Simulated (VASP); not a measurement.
# B14As11 in VASP: notebook

The runs below take B14As11 through single point, with PBE.

Everything below comes from runs of VASP 6.6.1. Logs are shortened: lines on timing, memory, paths and dates and some standing lists are left out, and cuts for length are marked.

## Step 1: The cell of the first run

The cell holds a disordered packing, 25 atoms: a = 7.179 Å, b = 7.266 Å, c = 7.633 Å, α = 89.75°, β = 89.30°, γ = 92.49°.

## Step 2: Single point, PBE

Input file INCAR:

```
SYSTEM = B14As11
PREC = Accurate ; ENCUT = 520
EDIFF = 1E-7 ; ISMEAR = -1
SIGMA = 0.1379 ; LREAL = Auto
LASPH = .TRUE. ; NELM = 60
ALGO = Normal ; ISIF = 2
LWAVE = .FALSE. ; LCHARG = .FALSE.
GGA = PE ; ISYM = 0
NBANDS = 66
```

Input file KPOINTS:

```
Automatic mesh
0
Gamma
  1 1 1
  0.25 0.25 0.25
```

Input file POSCAR:

```
B14As11
1.0
    7.1768880000     -0.1572900000      0.0453350000
   -0.1572900000      7.2646500000      0.0165920000
    0.0453350000      0.0165920000      7.6326130000
B As
14 11
Direct
    0.6453842563      0.8477452128      0.1401416155
    0.8080059967      0.2117784631      0.8967484949
    1.0375049358      0.2636737434      0.0507890075
   -0.0053678628      0.0762523701      0.2225716374
    0.7658699458      1.0378161688      0.2200128370
    0.4047604373      0.1064342969      1.0209049283
    0.3131886304      0.8652711107      0.0232440732
    0.4816948133      0.9620518864      0.8782268930
    0.7732029948      0.4478973260      0.9281454896
    0.4752842458      0.4890118357      0.0105850125
    0.4867380039      0.7241669788      0.0049649254
    0.6995103184      0.8010679746      0.3545995821
    0.6520210645      0.1137681027      0.0133766752
    0.6874819645      0.6341746589      0.0572023996
    0.8822955427      0.8274484287      0.6093320999
    0.1338963863      0.6141837777      0.9947192750
    0.9298949784      0.5079476942      0.2138961248
    0.2787972767      0.9023022625      0.6080576503
    0.6488671052      0.1046789610      0.6754034007
    0.0443203046      1.0163673678      0.9036850384
    0.4669541434      0.2656351364      0.2163044577
    0.2671427364      0.2907947916      0.8430266564
    0.5044895456      0.6079453157      0.4892853781
    0.7543056989      0.5045457652      0.6279140745
    0.1945612476      0.1297210237      0.4040925741
```

Potentials or basis: VASP PAW PBE potentials, release 64 (B, As).

The run is started by

```console
cat potpaw_PBE.64/B/POTCAR potpaw_PBE.64/As/POTCAR > POTCAR
mpirun -np 1 vasp_std > vasp.out
```

OUTCAR:

```text
SYSTEM = B14As11
   PREC = Accurate
   ENCUT = 520
   EDIFF = 1E-7
   ISMEAR = -1
   LREAL = Auto
   LASPH = .TRUE.
   NELM = 60
   ISIF = 2
   GGA = PE
   ISYM = 0

 ion  position               nearest neighbor table
   1  0.645  0.848  0.140-   5 1.72  14 1.72  12 1.72  11 1.77  13 2.16
   2  0.808  0.212  0.897-  13 1.57   9 1.76   3 2.06  19 2.18  20 2.26
   3  0.038  0.264  0.051-   4 1.90   2 2.06  20 2.13  22 2.28  17 2.33
   4  0.995  0.076  0.223-   5 1.65   3 1.90  25 2.03  20 2.50
   5  0.766  0.038  0.220-   4 1.65   1 1.72  13 1.88  12 2.04
   6  0.405  0.106  0.021-   8 1.62  13 1.77   7 1.84  21 1.94  22 2.18
   7  0.313  0.865  0.023-  11 1.65   8 1.75   6 1.84  16 2.20  20 2.45
   8  0.482  0.962  0.878-   6 1.62   7 1.75  13 1.92  11 1.98  19 2.18
   9  0.773  0.448  0.928-   2 1.76  14 1.80  24 2.33  17 2.50
  10  0.475  0.489  0.011-  11 1.71  14 1.85  21 2.25  22 2.41
  11  0.487  0.724  0.005-   7 1.65  14 1.66  10 1.71   1 1.77   8 1.98
  12  0.700  0.801  0.355-   1 1.72   5 2.04  23 2.18  15 2.36
  13  0.652  0.114  0.013-   2 1.57   6 1.77   5 1.88   8 1.92   1 2.16  21 2.34
  14  0.687  0.634  0.057-  11 1.66   1 1.72   9 1.80  10 1.85  17 2.34
  15  0.882  0.827  0.609-  12 2.36  24 2.49  19 2.72  20 2.87  18 2.87
  16  0.134  0.614  0.995-   7 2.20  17 2.32  22 2.82
  17  0.930  0.508  0.214-  16 2.32   3 2.33  14 2.34   9 2.50
  18  0.279  0.902  0.608-  25 2.37  15 2.87  23 2.88
  19  0.649  0.105  0.675-   8 2.18   2 2.18  15 2.72
  20  0.044  0.016  0.904-   3 2.13   2 2.26   7 2.45   4 2.50  22 2.54  15 2.87
  21  0.467  0.266  0.216-   6 1.94  10 2.25  13 2.34  25 2.57
  22  0.267  0.291  0.843-   6 2.18   3 2.28  10 2.41  20 2.54  16 2.82
  23  0.504  0.608  0.489-  12 2.18  24 2.25  18 2.88
  24  0.754  0.505  0.628-  23 2.25   9 2.33  15 2.49
  25  0.195  0.130  0.404-   4 2.03  18 2.37  21 2.57

IMPORTANT INFORMATION: All symmetrisations will be switched off!
NOSYMM: (Re-)initialisation of all symmetry stuff for point group C_1.

----------------------------------------------------------------------------------------

                                     Primitive cell

  volume of cell :     397.7400

  direct lattice vectors                    reciprocal lattice vectors
     7.176888000 -0.157290000  0.045335000     0.139407623  0.003020279 -0.000834597
    -0.157290000  7.264650000  0.016592000     0.003020279  0.137718999 -0.000317317
     0.045335000  0.016592000  7.632613000    -0.000834597 -0.000317317  0.131022377

  length of vectors
     7.178754542  7.266371520  7.632765669     0.139442834  0.137752479  0.131025420

  position of ions in fractional coordinates (direct lattice)
     0.645384256  0.847745213  0.140141615
     0.808005997  0.211778463  0.896748495
     0.037504936  0.263673743  0.050789008
     0.994632137  0.076252370  0.222571637
     0.765869946  0.037816169  0.220012837
     0.404760437  0.106434297  0.020904928
[... 17 lines left out ...]
     0.754305699  0.504545765  0.627914074
     0.194561248  0.129721024  0.404092574

  ion indices of the primitive-cell ions
   primitive index   ion index
                 1           1
                 2           2
                 3           3
                 4           4
                 5           5
                 6           6
[... 17 lines left out ...]
                24          24
                25          25

----------------------------------------------------------------------------------------

 KPOINTS: Automatic mesh

Automatic generation of k-mesh.
 Grid dimensions read from file:
 generate k-points for:    1    1    1

 Generating k-lattice:

  Cartesian coordinates                     Fractional coordinates (reciprocal lattice)
     0.139407623  0.003020279 -0.000834597     1.000000000  0.000000000  0.000000000
     0.003020279  0.137718999 -0.000317317     0.000000000  1.000000000  0.000000000
    -0.000834597 -0.000317317  0.131022377     0.000000000 -0.000000000  1.000000000

  Length of vectors
     0.139442834  0.137752479  0.131025420

[... 38 lines left out ...]
   TEBEG  =    0.0;   TEEND  =   0.0 temperature during run
   PSTRESS=    0.0 pullay stress
   NELECT =      97.0000    total number of electrons
   NUPDOWN=      -1.0000    fix difference up-down
   EMIN   =  10.00;   EMAX   =-10.00  energy-range for DOS
   EFERMI =   0.00;   METHOD = LEGACY
   ISMEAR =    -1;   SIGMA  =   0.14  broadening in eV -4-tet -1-fermi 0-gaus
   EFERMI_NEDOS =   21; number of points for ismear=-14 and -15
   IALGO  =     38    algorithm
   IMIX   =      4    mixing-type and parameters
     AMIX     =   0.40;   BMIX     =  1.00
     AMIX_MAG =   1.60;   BMIX_MAG =  1.00
  volume/ion in A,a.u.               =      15.91       107.36
  Fermi-wavevector in a.u.,A,eV,Ry     =   1.022819  1.932849 14.233867  1.046160
  Thomas-Fermi vector in A             =   2.156520
   LORBIT       =      0    0 simple, 1 ext, 2 COOP (PROOUT), +10 PAW based schemes
   GGA     = PE    functional components
   LHFCALC =     F    Hartree Fock is set to
   AEXX    =    0.0000 exact exchange contribution
   IVDW    =     0    specifies the selected vdW correction
   LEPSILON=     F    determine dielectric tensor
   LRPA    =     F    only Hartree local field effects (RPA)
 non-spin polarized calculation
  energy-cutoff  :      520.00
  volume of cell :      397.74
 maximum number of plane-waves:     10709
 NGX is ok and might be reduce to    54
   NGX = 27   NGY = 27   NGZ = 29

 number of electron      96.9999997 magnetization

 Free energy of the ion-electron system (eV)
  ---------------------------------------------------
  ext. energy  EPLUGINS =         0.00000000
  ---------------------------------------------------
  free energy    TOTEN  =      -127.29546239 eV

  energy without entropy =     -126.81826954  energy(sigma->0) =     -127.05686596

 E-fermi :   4.0946     XC(G=0):  -9.6614

 val. band max:        3.7892982567   @ k =   0.2500   0.2500   0.2500
 cond. band min:       4.1070376555   @ k =   0.2500   0.2500   0.2500
 fundamental gap:      0.3177393988
 Fermi energy:         4.0946042978

 k-point     1 :       0.2500    0.2500    0.2500
  band No.  band energies     occupation
      1     -10.4973      2.00000
      2      -9.5886      2.00000
      3      -9.5204      2.00000
      4      -8.9836      2.00000
      5      -8.7841      2.00000
      6      -8.2702      2.00000
[... 52 lines left out ...]
     59       6.1951      0.00000
     60       6.4962      0.00000
 [bands above 60 left out]

------------------------ aborting loop because EDIFF is reached ----------------------------------------

  FORCE on cell =-STRESS in cart. coord.  units (eV):
  Direction    XX          YY          ZZ          XY          YZ          ZX
  --------------------------------------------------------------------------------------
  -------------------------------------------------------------------------------------
  Total        0.1649171     -6.1296941     -1.0584266     -1.8554178     -1.4814572     -4.1783080
  in kB        0.6643196    -24.6916508     -4.2635569     -7.4739989     -5.9676101    -16.8310716
  external PRESSURE =      -9.4302961 kB  Pullay stress =       0.0000000 kB

 VOLUME and BASIS-vectors are now :
 -----------------------------------------------------------------------------
  energy-cutoff  :      520.00
  volume of cell :      397.74
      direct lattice vectors                 reciprocal lattice vectors
     7.176888000 -0.157290000  0.045335000     0.139407623  0.003020279 -0.000834597
    -0.157290000  7.264650000  0.016592000     0.003020279  0.137718999 -0.000317317
     0.045335000  0.016592000  7.632613000    -0.000834597 -0.000317317  0.131022377

 POSITION                                       TOTAL-FORCE (eV/Angst)
 -----------------------------------------------------------------------------------
      4.50486      6.05939      1.11297         0.364889      0.624394      0.043687
      5.80631      1.42628      6.88468         1.508860      1.436323     -0.016119
      0.23000      1.91044      0.39373        -0.727013     -0.466797      0.185158
      7.13646      0.40119      1.74516         0.347377      1.598162     -0.920484
      5.50059      0.15791      1.71462        -0.555043     -1.827729     -0.705216
      2.88913      0.70989      0.17967        -1.063692     -0.897474     -1.112506
[... 17 lines left out ...]
      5.36267      3.55712      4.83519         1.939186     -0.389850      1.807453
      1.39426      0.91848      3.09525        -0.689866      0.506247     -0.661902
 -----------------------------------------------------------------------------------
    total drift:                                0.013794      0.003523      0.002772

  FREE ENERGIE OF THE ION-ELECTRON SYSTEM (eV)
  ---------------------------------------------------
  free  energy   TOTEN  =      -127.2954623881 eV

  energy  without entropy=     -126.8182695412  energy(sigma->0) =     -127.05686596
```

Wall time 2 min (1 thread of Intel Xeon 8259CL, shared host); peak memory 0.39 GiB.

Results:

```yaml
Free_energy: -127.2955 eV
Pressure: -0.9 GPa
Largest_force: 3.974 eV/Å
Band_gap_on_the_k_mesh: zero (an odd number of electrons rules out a gap without spin polarisation)
```

Forces in eV/Å, atoms in the order of the input:
```
B    0.365  0.624  0.044
B    1.509  1.436 -0.016
B   -0.727 -0.467  0.185
B    0.347  1.598 -0.920
B   -0.555 -1.828 -0.705
B   -1.064 -0.897 -1.113
B    0.268  1.347  0.436
B    0.829 -0.826 -0.425
B   -1.239  0.142 -0.299
B    1.118 -0.374  0.163
B   -0.346  0.794  0.015
B   -0.084  0.382  0.550
B   -1.430 -2.675  2.568
B    0.405 -1.781 -0.765
As  -0.634  0.582 -1.314
As   1.377  1.952 -1.367
As  -1.058 -0.837  0.852
As   0.049 -0.935  0.075
As   0.776 -0.854 -0.263
As  -1.634 -0.742  0.760
As   1.065  1.174  0.921
As   0.939  0.445  1.068
As  -1.527  1.623 -1.594
As   1.939 -0.390  1.807
As  -0.690  0.506 -0.662
```

Stress tensor (GPa, compression positive):
```
 0.07 -0.75 -1.68
-0.75 -2.47 -0.60
-1.68 -0.60 -0.43
```

Levels at points of the mesh, in eV from the Fermi level:
```csv
k point,band 45,band 46,band 47,band 48,band 49,band 50,band 51,band 52
"(0.25, 0.25, 0.25)",-1.21,-0.71,-0.47,-0.31,0.01,0.26,0.55,0.68
```

Caveat: the k points lie up to 0.88 Å⁻¹ apart, too coarse for converged energies and pressures of a metal; the atoms stand as in a frame of molecular dynamics.

## Step 3: Single point, PBE

Input file INCAR:

```
PREC = Accurate ; ENCUT = 520
EDIFF = 1E-7 ; ISMEAR = -1
SIGMA = 0.1379 ; LREAL = Auto
LASPH = T ; NELM = 60
ALGO = Normal ; ISIF = 2
LWAVE = F ; LCHARG = T
GGA = PE ; LELF = T
LVHAR = T ; ISYM = 0
NBANDS = 66
```

KPOINTS is that of step 2.

Input file POSCAR:

```
B14As11
1.0
    7.1768880000     -0.1572900000      0.0453350000
   -0.1572900000      7.2646500000      0.0165920000
    0.0453350000      0.0165920000      7.6326130000
B As
14 11
Direct
    0.6980739130      0.8523416827      0.0309812336
    0.7449646687      0.2204865274      0.9096577691
    0.9335979363      0.2953474493      0.0648367646
   -0.0713867794      0.1204695479      0.2499079265
    0.7397400661      0.9734629980      0.2215372620
    0.3586520736      0.0710946154      1.0272352216
    0.2783071180      0.8620409032      0.0594551255
    0.4760664586      0.9025697705      0.9402127541
    0.7139625207      0.4532846721      0.8788375108
    0.4979787614      0.4568019312     -0.0103103780
    0.5102879453      0.6873532461      0.0173234947
    0.6947683577      0.8029258956      0.3519471680
    0.5906777586      0.0561140398      0.0435658902
    0.7673864727      0.6497456260      0.0002806319
    0.9195133216      0.8343025772      0.5563544379
    0.1264992380      0.6515806327      0.9590659360
    0.9495428114      0.5341634163      0.2269362586
    0.3034285132      0.9243668243      0.6017249891
    0.6890615946      0.0780220956      0.6333342002
   -0.0106589358      1.0238045301      0.8983170322
    0.4512898918      0.2782268416      0.1938742909
    0.2719639301      0.2735815527      0.8522769660
    0.4966552032      0.6208766482      0.4686207136
    0.8038807644      0.5028412031      0.6202422322
    0.2022304067      0.1972000849      0.4163587150
```

Potentials or basis: VASP PAW PBE potentials, release 64 (B, As).

The run is started by

```console
cat potpaw_PBE.64/B/POTCAR potpaw_PBE.64/As/POTCAR > POTCAR
mpirun -np 1 vasp_std > vasp.out
```

It took 2.4 min on 1 thread of Intel Xeon 8259CL, shared host; peak memory 0.39 GiB.

It converged, with:

- Free energy: -128.8885 eV
- Pressure: -1.7 GPa
- Largest force: 5.714 eV/Å
- Band gap on the k mesh: zero (an odd number of electrons rules out a gap without spin polarisation)

Forces in eV/Å, atoms in the order of the input:
```
B   -0.860  0.587 -0.080
B   -0.442 -0.705  0.963
B   -0.452 -1.530  0.224
B    0.636  0.573 -1.499
B    1.083  1.467  0.145
B   -0.957 -0.281 -0.364
B   -0.416 -1.156 -0.687
B   -0.418 -2.337 -0.466
B    0.760 -0.060 -0.144
B    0.253  1.694 -0.401
B   -1.644 -0.146 -0.617
B    0.005 -0.514  0.923
B    4.332  3.712  0.333
B    1.133 -1.884  0.209
As  -0.599 -0.337  0.301
As  -0.889 -0.006  0.306
As  -0.429 -0.028 -0.969
As   1.043 -0.149  0.017
As   0.037  0.593 -0.051
As  -0.187  0.640  0.640
As   0.837  0.214  0.854
As  -0.611 -0.235  0.650
As   0.683  0.129 -0.317
As  -1.323 -0.052  0.317
As  -1.575 -0.189 -0.288
```

Stress tensor (GPa, compression positive):
```
-3.05 -0.36 -1.13
-0.36  0.69 -0.87
-1.13 -0.87 -2.60
```

Levels at points of the mesh, in eV from the Fermi level:
| k point | band 45 | band 46 | band 47 | band 48 | band 49 | band 50 | band 51 | band 52 |
| --- | --- | --- | --- | --- | --- | --- | --- | --- |
| (0.25, 0.25, 0.25) | -1.12 | -0.72 | -0.53 | -0.37 | 0.06 | 0.21 | 0.54 | 0.68 |

Caveat: the k points lie up to 0.88 Å⁻¹ apart, too coarse for converged energies and pressures of a metal; the atoms stand as in a frame of molecular dynamics.

## Step 4: Single point, PBE

Input file INCAR:

```
SYSTEM = B14As11
PREC = Accurate ; ENCUT = 520
EDIFF = 1E-6 ; ISMEAR = -1
SIGMA = 0.05 ; LREAL = Auto
LASPH = .TRUE. ; NELM = 100
ALGO = Normal ; ISIF = 2
LWAVE = .FALSE. ; LCHARG = .FALSE.
GGA = PE ; NBANDS = 66
ISYM = 0
```

KPOINTS is that of step 3.

Input file POSCAR:

```
B14As11
1.0
    7.1768880000     -0.1572900000      0.0453350000
   -0.1572900000      7.2646500000      0.0165920000
    0.0453350000      0.0165920000      7.6326130000
B As
14 11
Direct
    0.6620452575      0.8389015045      0.0499206660
    0.7621533293      0.2201791592      0.8981779328
    0.8515143693      0.2369456144      0.0950902652
    0.9941674297      0.0874898736      0.1938455137
    0.7995582540      0.9744676006      0.2041021417
    0.3712429786      0.0846286309      0.0041239535
    0.2670421512      0.8533427205      0.0263299058
    0.4819438042      0.9086621977      0.9505850165
    0.7120091196      0.4487358447      0.8872384387
    0.4998297147      0.4880141303      0.9919457582
    0.4324082415      0.6924628329      0.0198513182
    0.7226881412      0.8064702780      0.3557926988
    0.6334686001      0.0770425094      0.0505309796
    0.7423376572      0.6373302123      0.0291925635
    0.9030737218      0.8335465523      0.5829619487
    0.0941462031      0.6408269539      0.9473677338
    0.9261591575      0.5265061992      0.2090353309
    0.3284805865      0.9228813772      0.6016462363
    0.6760999062      0.0795817912      0.6556108098
    0.9949009285      0.0179094699      0.9219465224
    0.4565264289      0.2879130734      0.2051791858
    0.2746880844      0.2831063300      0.8630236743
    0.5270363164      0.6322114929      0.4460776612
    0.7903719777      0.5097248553      0.6258400801
    0.1837837167      0.1726706933      0.4105706936
```

The run is started by

```console
cat potpaw_PBE.64/B/POTCAR potpaw_PBE.64/As/POTCAR > POTCAR
mpirun -np 1 vasp_std > vasp.out
```

Run time: 2 min. Hardware: 1 thread of Intel Xeon 8259CL, shared host; peak memory 0.39 GiB.

Results (log left out):

```
Free energy            : -131.6331 eV
Pressure               : 0.2 GPa
Largest force          : 2.078 eV/Å
Band gap on the k mesh : zero (an odd number of electrons rules out a gap without spin polarisation)
```

Forces in eV/Å, atoms in the order of the input:
```
B    1.135 -0.109  0.809
B   -0.725 -0.181 -0.581
B    0.276 -0.086  0.592
B    1.038  0.576  0.820
B   -1.716 -1.128  0.318
B   -0.333 -0.024  1.005
B    0.672  0.269  0.025
B   -0.222 -0.541 -0.200
B   -0.041  0.242 -0.547
B    0.410 -1.209 -0.050
B   -0.143  1.404  0.126
B    1.511  0.859 -0.224
B   -0.565  0.029  0.005
B    0.252 -1.120 -0.433
As  -0.097  0.214 -0.295
As  -0.135 -0.125 -0.378
As  -0.555 -0.678  0.573
As   0.334  0.001 -0.283
As   0.280  0.613 -0.451
As   0.936  1.074  0.084
As   0.166  0.589 -0.034
As   0.056  0.513 -0.402
As  -1.203 -0.511  0.230
As  -0.945 -0.209  0.258
As  -0.386 -0.462 -0.966
```

Stress tensor (GPa, compression positive):
```
 1.82 -2.77 -1.87
-2.77 -0.98 -2.42
-1.87 -2.42 -0.22
```

Levels at points of the mesh, in eV from the Fermi level:
| k point | band 44 | band 45 | band 46 | band 47 | band 48 | band 49 | band 50 | band 51 | band 52 | band 53 |
| --- | --- | --- | --- | --- | --- | --- | --- | --- | --- | --- |
| (0.25, 0.25, 0.25) | -1.52 | -1.29 | -1.01 | -0.88 | -0.61 | 0.00 | 0.27 | 0.52 | 0.72 | 0.99 |

Caveat: the k points lie up to 0.88 Å⁻¹ apart, too coarse for converged energies and pressures of a metal; the atoms stand as in a frame of molecular dynamics.

## Step 5: Summary

| cell | smearing | gap on the mesh (eV) | pressure (GPa) | largest force (eV/Å) |
| --- | --- | --- | --- | --- |
| as given, atomic positions A | fermi-dirac 0.1379 eV | none | -0.9 | 3.97 |
| as given, atomic positions B | fermi-dirac 0.1379 eV | none | -1.7 | 5.71 |
| as given, atomic positions C | fermi-dirac 0.05 eV | none | 0.2 | 2.08 |

Alike in all rows: task single point; level PBE; potentials or basis VASP PAW PBE potentials, release 64 (B, As); no spin polarisation; k mesh 1 × 1 × 1, shifted; cutoff (eV) 520.

Caveats: all runs use coarse meshes; the atoms stand as in a frame of molecular dynamics.

Absolute energies hang on the potentials; compare differences alone.
